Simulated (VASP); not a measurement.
# Driving VASP from ASE on PtSe2

Do ASE scripts that read PtSe2 from different structure formats give one answer, and do several routes find one equilibrium volume? All runs use PBEsol. Left out of this account: 1 further run (self-consistent run: a reference on another mesh). The start is a cell from a database of measured crystal structures.

Calculated with VASP 6.6.1; PBEsol; plane waves and PAW (Pt, Se).

### 1. The starting structure

The structure is trigonal, space group P-3m1 (No. 164). Conventional cell: a = 3.728 Å, b = 3.728 Å, c = 5.031 Å, α = 90.00°, β = 90.00°, γ = 120.00°. Pt has 6 Se at 2.51 Å nearest. Nearest to Se lie 3 Pt at 2.51 Å. Farther neighbours and most contacts between anions are not listed.

Structure file:

```xyz
3
Lattice="3.7278 0.0000 0.0000 -1.8639 3.2284 0.0000 0.0000 0.0000 5.0313" Properties=species:S:1:pos:R:3 pbc="T T T"
Pt    0.0000    0.0000    0.0000
Se    0.0000    2.1522    1.2830
Se    1.8639    1.0761    3.7483
```

### 2. Total energy, forces and stress (PBEsol, through ASE)

A single point through ASE, with the structure read from an extended xyz file.

Contents of run.py:

```python
import numpy as np
from ase.calculators.vasp import Vasp
from ase.io import read
from ase.dft.bandgap import bandgap

atoms = read('PtSe2.xyz')

calc = Vasp(
    xc='pbesol',
    pp='PBE',
    prec='Accurate',
    encut=400,
    ediff=1e-06,
    nelm=100,
    ismear=-1,
    sigma=0.05,
    lreal=False,
    algo='Normal',
    nbands=17,
    lasph=True,
    lorbit=11,
    lwave=False,
    lcharg=False,
    kpar=4,
    isif=2,
    pp_version='64',
    setups={'Pt': '', 'Se': ''},
    kpts=(9, 9, 6),
    gamma=True,
    txt='vasp.out',
)
atoms.calc = calc

print("energy (eV):", round(atoms.get_potential_energy(), 6))
print("Fermi level (eV):", round(calc.get_fermi_level(), 4))
print("forces (eV/A):")
print(np.round(atoms.get_forces(), 4))
print("stress (GPa, Voigt, tension positive):", np.round(atoms.get_stress() * 160.21766, 3))
gap, p1, p2 = bandgap(calc, direct=False)
print("gap on the mesh (eV):", round(gap, 4))
```

Contents of PtSe2.xyz:

```xyz
3
Lattice="3.7278000000 0.0000000000 0.0000000000 -1.8639000000 3.2283695002 0.0000000000 0.0000000000 0.0000000000 5.0313000000" Properties=species:S:1:pos:R:3 pbc="T T T"
Pt     0.0000000000      0.0000000000      0.0000000000
Se    -0.0000000002      2.1522463336      1.2829815000
Se     1.8639000002      1.0761231666      3.7483185000
```

The projector-augmented-wave data sets are Pt and Se (PBE family, release 64).

The run is started by

```console
$ export ASE_VASP_COMMAND="mpirun -np 4 vasp_std"
$ python run.py
```

Log:

```text
energy (eV): -15.895422
Fermi level (eV): 6.417
forces (eV/A):
[[-0.     0.     0.   ]
 [-0.     0.     0.092]
 [ 0.     0.    -0.092]]
stress (GPa, Voigt, tension positive): [-1.448 -1.448  0.222 -0.     0.    -0.   ]
gap on the mesh (eV): 0.0
```

Run time: 15 s. Hardware: 4 MPI ranks of Intel Xeon Platinum 8488C (Sapphire Rapids), shared host; peak memory 0.68 GiB.

The logs omit lines about the potential files and the build; timing stands in the text.

The INCAR that ASE wrote:

```
ENCUT = 400.000000
SIGMA = 0.050000
EDIFF = 1.00e-06
ALGO = Normal
GGA = PS
PREC = Accurate
ISIF = 2
ISMEAR = -1
KPAR = 4
LORBIT = 11
NBANDS = 17
NELM = 100
LASPH = .TRUE.
LCHARG = .FALSE.
LWAVE = .FALSE.
LREAL = .FALSE.
```

The KPOINTS that ASE wrote:

```
KPOINTS created by Atomic Simulation Environment
0
Gamma
9 9 6
0 0 0
```

VASP's own log, vasp.out:

```text
[banner, memory and clock lines left out]
running    4 mpi-ranks, on    1 nodes
 distrk:  each k-point on    1 cores,    4 groups
 distr:  one band on    1 cores,    1 groups

 POSCAR found type information on POSCAR PtSe
 POSCAR found :  2 types and       3 ions
|                                                                             |
|               ----> ADVICE to this user running VASP <----                  |
|                                                                             |
|     You enforced a specific xc type in the INCAR file but a different       |
|     [... a line on the potential file left out ...]
|     I HOPE YOU KNOW WHAT YOU ARE DOING!                                     |
|                                                                             |

 LDA part: xc-table for (Slater+PW92), standard interpolation
 POSCAR, INCAR and KPOINTS ok, starting setup
 FFT: planning ... GRIDC
 FFT: planning ... GRID_SOFT
 FFT: planning ... GRID
 WAVECAR not read
 entering main loop
       N       E                     dE             d eps       ncg     rms          rms(c)
DAV:   1     0.896936115579E+02    0.89694E+02   -0.87861E+03  2220   0.913E+02
DAV:   2    -0.130732256340E+02   -0.10277E+03   -0.99783E+02  2665   0.197E+02
DAV:   3    -0.167308378255E+02   -0.36576E+01   -0.36401E+01  2585   0.380E+01
DAV:   4    -0.167537585428E+02   -0.22921E-01   -0.22914E-01  2688   0.329E+00
DAV:   5    -0.167540098092E+02   -0.25127E-03   -0.25126E-03  2675   0.325E-01    0.130E+01
DAV:   6    -0.161424436976E+02    0.61157E+00   -0.47087E+00  2149   0.199E+01    0.777E+00
DAV:   7    -0.159255582167E+02    0.21689E+00   -0.89032E-01  2154   0.950E+00    0.385E+00
DAV:   8    -0.159012702542E+02    0.24288E-01   -0.60498E-02  2289   0.172E+00    0.835E-01
DAV:   9    -0.158982884826E+02    0.29818E-02   -0.75340E-03  2389   0.843E-01    0.201E-01
DAV:  10    -0.158983354496E+02   -0.46967E-04   -0.11263E-03  2397   0.217E-01    0.392E-02
DAV:  11    -0.158983322051E+02    0.32445E-05   -0.57641E-05  2705   0.685E-02    0.230E-02
DAV:  12    -0.158983318648E+02    0.34032E-06   -0.49759E-06  2293   0.174E-02
   1 F= -.15898332E+02 E0= -.15895422E+02  d E =-.582004E-02
```

OUTCAR, selected parts (step 2):

```text
ion  position               nearest neighbor table
   1  0.000  0.000  0.000-   2 2.51   3 2.51   3 2.51   2 2.51   3 2.51   2 2.51
   2  0.333  0.667  0.255-   1 2.51   1 2.51   1 2.51
   3  0.667  0.333  0.745-   1 2.51   1 2.51   1 2.51

  LATTYP: Found a hexagonal cell.
 ALAT       =     3.7278000000
 C/A-ratio  =     1.3496700467

 Subroutine GETGRP returns: Found 12 space group operations
 (whereof 12 operations were pure point group operations)

The static configuration has the point symmetry D_3d.

 Found     62 irreducible k-points:

   k-points           NKPTS =     62   k-points in BZ     NKDIM =     62   number of bands    NBANDS=     17

   dimension x,y,z NGX =    24 NGY =   24 NGZ =   36
   dimension x,y,z NGXF=    48 NGYF=   48 NGZF=   72

   ENCUT  =  400.0 eV  29.40 Ry    5.42 a.u.   6.08  6.08  8.20*2*pi/ulx,y,z

   NELECT =      22.0000    total number of electrons

 k-points in reciprocal lattice and weights: KPOINTS created by Atomic Simulation Env
   0.00000000  0.00000000  0.00000000       0.002
   0.11111111  0.00000000  0.00000000       0.012
   0.22222222  0.00000000  0.00000000       0.012
   0.33333333  0.00000000  0.00000000       0.012
   0.44444444  0.00000000  0.00000000       0.012
   0.11111111  0.11111111  0.00000000       0.012
   0.22222222  0.11111111  0.00000000       0.025
   0.33333333  0.11111111  0.00000000       0.025
   0.44444444  0.11111111  0.00000000       0.012
[...]
0.33333333  0.22222222  0.50000000       0.025
   0.33333333  0.33333333  0.50000000       0.004

 average (electrostatic) potential at core
       1 -68.4844       2 -52.6621       3 -52.6621

 E-fermi :   6.4170

 k-point     1 :       0.0000    0.0000    0.0000
  band No.  band energies     occupation
    ...
      6       2.4654      2.00000
      7       2.4654      2.00000
      8       3.8308      2.00000
      9       5.3964      2.00000
     10       5.3964      2.00000
     11       6.9331      0.00007
     12       7.7778      0.00000
     13       7.7778      0.00000
     14       9.8687      0.00000
     15      10.4848      0.00000
    ...

 k-point     2 :       0.1111    0.0000    0.0000
  band No.  band energies     occupation
    ...
      7       2.3722      2.00000
      8       3.5603      2.00000
      9       4.9208      2.00000
     10       5.2483      2.00000
     11       6.3951      1.21595
     12       7.7529      0.00000
     13       7.8439      0.00000
     14      10.7475      0.00000
     15      11.2709      0.00000
     16      13.2360      0.00000
    ...

 k-point     3 :       0.2222    0.0000    0.0000
  band No.  band energies     occupation
    ...
      7       2.2132      2.00000
      8       3.0391      2.00000
      9       4.4072      2.00000
     10       4.7655      2.00000
     11       5.3350      2.00000
     12       7.8231      0.00000
     13       8.1159      0.00000
     14      11.2757      0.00000
     15      12.4335      0.00000
     16      13.8296      0.00000
    ...

  Total        0.5472259      0.5472259     -0.0839243      0.0000000      0.0000000     -0.0000000
  in kB       14.4797542     14.4797542     -2.2206612      0.0000000      0.0000000     -0.0000000
  external PRESSURE =       8.9129490 kB  Pullay stress =       0.0000000 kB

  energy-cutoff  :      400.00
  volume of cell :       60.55
      direct lattice vectors                 reciprocal lattice vectors
     3.727800000  0.000000000  0.000000000     0.268254735  0.154876943  0.000000000
    -1.863900000  3.228369500  0.000000000     0.000000000  0.309753887  0.000000000
     0.000000000  0.000000000  5.031300000     0.000000000  0.000000000  0.198755789

 POSITION                                       TOTAL-FORCE (eV/Angst)
 -----------------------------------------------------------------------------------
      0.00000      0.00000      0.00000        -0.000000      0.000000      0.000000
     -0.00000      2.15225      1.28298        -0.000000      0.000000      0.091976
      1.86390      1.07612      3.74832         0.000000      0.000000     -0.091976
 -----------------------------------------------------------------------------------
    total drift:                               -0.000000     -0.000000     -0.000000

  FREE ENERGIE OF THE ION-ELECTRON SYSTEM (eV)
  ---------------------------------------------------
  free  energy   TOTEN  =       -15.8983318648 eV

  energy  without entropy=      -15.8925118281  energy(sigma->0) =      -15.89542185

 total charge
# of ion       s       p       d       tot
------------------------------------------
    1        0.680   0.705   8.034   9.419
    2        1.487   2.220   0.070   3.777
    3        1.487   2.220   0.070   3.777
--------------------------------------------------
tot          3.653   5.146   8.173  16.972

[... 3 further parts left out ...]
```

The k-mesh is coarse for a metal. The PAW data sets were made with PBE, which is usual practice but a small mismatch for other functionals.

This step gave:

| Property | Result |
| --- | --- |
| SCF cycles | 12 |
| electrons | 22 |
| bands | 17 |
| irreducible k-points | 62 |
| symmetry operations | 12 |
| free energy (TOTEN) | -15.90 eV |
| energy at zero smearing | -15.90 eV |
| Fermi energy | 6.417 eV |
| pressure | 0.8913 GPa |
| metallic | yes |

Force by atom:

```
atom  x (eV/Å)  y (eV/Å)  z (eV/Å)    size
 Pt1    0.0000    0.0000    0.0000  0.0000
 Se2    0.0000    0.0000    0.0920  0.0920
 Se3    0.0000    0.0000   -0.0920  0.0920
```

The pressure is 0.89 GPa and the largest force 0.092 eV/Å, so the cell is not at a minimum at these settings.

### 3. Self-consistent run (PBEsol, through ASE)

The single point through ASE, with the structure read from a CIF with its space group. The mesh changes to 8×8×5, so this is no clean test of the format.

run.py: that of step 2 with these lines changed.

```diff
@@ -5,3 +5,3 @@
 
-atoms = read('PtSe2.xyz')
+atoms = read('PtSe2.cif')
 
@@ -27,3 +27,3 @@
     setups={'Pt': '', 'Se': ''},
-    kpts=(9, 9, 6),
+    kpts=(8, 8, 5),
     gamma=True,
```

Contents of PtSe2.cif:

```cif
data_PtSe2
_cell_length_a 3.72780000
_cell_length_b 3.72780000
_cell_length_c 5.03130000
_cell_angle_alpha 90.00000000
_cell_angle_beta 90.00000000
_cell_angle_gamma 120.00000000
_space_group_name_H-M_alt 'P-3m1'
_space_group_name_Hall '-P 3 2"'
_space_group_IT_number 164
loop_
_space_group_symop_operation_xyz
'x,y,z'
'-x,-y,-z'
'-y,x-y,z'
'y,-x+y,-z'
'-x+y,-x,z'
'x-y,x,-z'
'y,x,-z'
'-y,-x,z'
'x-y,-y,-z'
'-x+y,y,z'
'-x,-x+y,-z'
'x,x-y,z'
loop_
_atom_site_label
_atom_site_type_symbol
_atom_site_symmetry_multiplicity
_atom_site_Wyckoff_symbol
_atom_site_fract_x
_atom_site_fract_y
_atom_site_fract_z
_atom_site_occupancy
Pt1 Pt 1 a 0.0000000000 0.0000000000 0.0000000000 1
Se1 Se 2 d 0.3333333333 0.6666666667 0.2550000000 1
```

Log:

```text
energy (eV): -15.89692
Fermi level (eV): 6.4399
forces (eV/A):
[[ 0.      0.      0.    ]
 [-0.      0.      0.1294]
 [ 0.      0.     -0.1294]]
stress (GPa, Voigt, tension positive): [-1.411 -1.411  0.185 -0.    -0.     0.   ]
gap on the mesh (eV): 0.0
```

Wall time 13 s (4 MPI ranks); peak memory 0.62 GiB.

ASE turned this into the INCAR:

```
ENCUT = 400.000000
SIGMA = 0.050000
EDIFF = 1.00e-06
ALGO = Normal
GGA = PS
PREC = Accurate
ISIF = 2
ISMEAR = -1
KPAR = 4
LORBIT = 11
NBANDS = 17
NELM = 100
LASPH = .TRUE.
LCHARG = .FALSE.
LWAVE = .FALSE.
LREAL = .FALSE.
```

The KPOINTS that ASE wrote:

```
KPOINTS created by Atomic Simulation Environment
0
Gamma
8 8 5
0 0 0
```

VASP's own log, vasp.out:

```text
[banner, memory and clock lines left out]
running    4 mpi-ranks, on    1 nodes
 distrk:  each k-point on    1 cores,    4 groups
 distr:  one band on    1 cores,    1 groups

 POSCAR found type information on POSCAR PtSe
 POSCAR found :  2 types and       3 ions
 [... a notice as in an earlier step ...]

 LDA part: xc-table for (Slater+PW92), standard interpolation
 POSCAR, INCAR and KPOINTS ok, starting setup
 FFT: planning ... GRIDC
 FFT: planning ... GRID_SOFT
 FFT: planning ... GRID
 WAVECAR not read
 entering main loop
       N       E                     dE             d eps       ncg     rms          rms(c)
DAV:   1     0.863894200480E+02    0.86389E+02   -0.87233E+03  1456   0.913E+02
DAV:   2    -0.131633132478E+02   -0.99553E+02   -0.96686E+02  1735   0.192E+02
DAV:   3    -0.167288659993E+02   -0.35656E+01   -0.35417E+01  1591   0.373E+01
DAV:   4    -0.167547805018E+02   -0.25915E-01   -0.25907E-01  1747   0.344E+00
DAV:   5    -0.167550659637E+02   -0.28546E-03   -0.28545E-03  1707   0.338E-01    0.130E+01
DAV:   6    -0.161444186479E+02    0.61065E+00   -0.47472E+00  1393   0.199E+01    0.781E+00
DAV:   7    -0.159273425918E+02    0.21708E+00   -0.91813E-01  1402   0.949E+00    0.385E+00
DAV:   8    -0.159025565086E+02    0.24786E-01   -0.58925E-02  1484   0.172E+00    0.845E-01
DAV:   9    -0.158997395055E+02    0.28170E-02   -0.72679E-03  1562   0.815E-01    0.199E-01
DAV:  10    -0.158997831930E+02   -0.43687E-04   -0.10889E-03  1575   0.214E-01    0.375E-02
DAV:  11    -0.158997792080E+02    0.39849E-05   -0.55839E-05  1746   0.645E-02    0.238E-02
DAV:  12    -0.158997794013E+02   -0.19333E-06   -0.43886E-06  1504   0.146E-02
   1 F= -.15899779E+02 E0= -.15896920E+02  d E =-.571912E-02
```

OUTCAR, selected parts (step 3):

```text
The static configuration has the point symmetry D_3d.

 Found     40 irreducible k-points:

   k-points           NKPTS =     40   k-points in BZ     NKDIM =     40   number of bands    NBANDS=     17

   NELECT =      22.0000    total number of electrons

 E-fermi :   6.4399

 k-point     1 :       0.0000    0.0000    0.0000
  band No.  band energies     occupation
    ...
      6       2.4642      2.00000
      7       2.4642      2.00000
      8       3.8305      2.00000
      9       5.3960      2.00000
     10       5.3960      2.00000
     11       6.9305      0.00011
     12       7.7780      0.00000
     13       7.7780      0.00000
     14       9.8682      0.00000
     15      10.4836      0.00000
    ...

 k-point     2 :       0.1250   -0.0000    0.0000
  band No.  band energies     occupation
    ...
      7       2.3501      2.00000
      8       3.4911      2.00000
      9       4.8408      2.00000
     10       5.2060      2.00000
     11       6.2718      1.93305
     12       7.7648      0.00000
     13       7.8658      0.00000
     14      10.8983      0.00000
     15      11.4317      0.00000
     16      13.1917      0.00000
    ...

  Total        0.5332008      0.5332008     -0.0700773      0.0000000      0.0000000      0.0000000
  in kB       14.1086461     14.1086461     -1.8542641      0.0000000      0.0000000      0.0000000
  external PRESSURE =       8.7876760 kB  Pullay stress =       0.0000000 kB

 POSITION                                       TOTAL-FORCE (eV/Angst)
 -----------------------------------------------------------------------------------
      0.00000      0.00000      0.00000         0.000000      0.000000      0.000000
     -0.00000      2.15225      1.28298        -0.000000      0.000000      0.129401
      1.86390      1.07612      3.74832         0.000000      0.000000     -0.129401
 -----------------------------------------------------------------------------------
    total drift:                               -0.000000      0.000000      0.000000

  FREE ENERGIE OF THE ION-ELECTRON SYSTEM (eV)
  ---------------------------------------------------
  free  energy   TOTEN  =       -15.8997794013 eV

  energy  without entropy=      -15.8940602769  energy(sigma->0) =      -15.89691984

 total charge
# of ion       s       p       d       tot
------------------------------------------
    1        0.680   0.704   8.034   9.419
    2        1.487   2.220   0.070   3.776
    3        1.487   2.220   0.070   3.776
--------------------------------------------------
tot          3.654   5.144   8.174  16.972

[... 5 parts as in an earlier step ...]

[... 7 further parts left out ...]
```

This step gave:

```
irreducible k-points : 40
Fermi energy         : 6.440 eV
pressure             : 0.8788 GPa
```

Force by atom:

```
atom  x (eV/Å)  y (eV/Å)  z (eV/Å)   size
 Pt1     0.000     0.000     0.000  0.000
 Se2     0.000     0.000     0.129  0.129
 Se3     0.000     0.000    -0.129  0.129
```

The energy lies -0.50 meV an atom from the first script, on another mesh.

(Continued in part 2 of 3.)

[Lines on the potential files, build, host, timing and source positions are cut from VASP's logs without a mark.]

[Logs are printed without paths, hosts, clocks, repeated set-up lines and the standing remarks that a program may print on its own settings, such as how far it seeks lower states.]

[Hosts, paths, dates, database ids (printed as entryN), source tags and the programs' standing remarks are cut or masked in the printed files.]

[A measured line is paired with the nearest computed mode of its activity, which favours agreement.]

[In band tables of VASP the shares of atoms and orbitals are scaled to a sum of 1 inside the atoms' spheres.]
